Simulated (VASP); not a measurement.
Given:

```yaml
crystal:
  lattice:
    - [0.00000, 3.54002, 3.54002]
    - [3.40386, 0.00000, 3.54002]
    - [3.40386, 3.54002, 0.00000]
  atoms:
    - { symbol: Mg, position: [0.25000, 0.25000, 0.25000] }
    - { symbol: Mg, position: [0.75000, 0.75000, 0.75000] }
    - { symbol: Sn, position: [0.00000, 0.00000, 0.00000] }
```

The numbers are results of PBE GGA, VASP's PBE PAW potentials (set 64) (plane waves; VASP 6.6.1), not measurements. Settings: 480 eV cut-off, 8×8×8 Γ-centred mesh, first-order Methfessel-Paxton smearing of 0.10 eV, potentials Mg Sn_d.

Unless said otherwise, spin-orbit coupling is left out, though it shifts the bands of the heavy elements here.

Problem. What does the run give for the energy per atom (σ→0), pressure, band gap (on the k-mesh) with the smallest direct gap where there is one?

Solution. 
* **band gap (on the k-mesh)**: none (metal, semimetal or under 0.01 eV)
* **energy per atom (σ→0)**: -2.454 eV/atom
* **pressure**: -2.68 GPa

Only differences to runs with the same potentials and settings are physical.

The compound is Mg2Sn in the antifluorite structure. This cell was strained or had an atom moved on purpose.
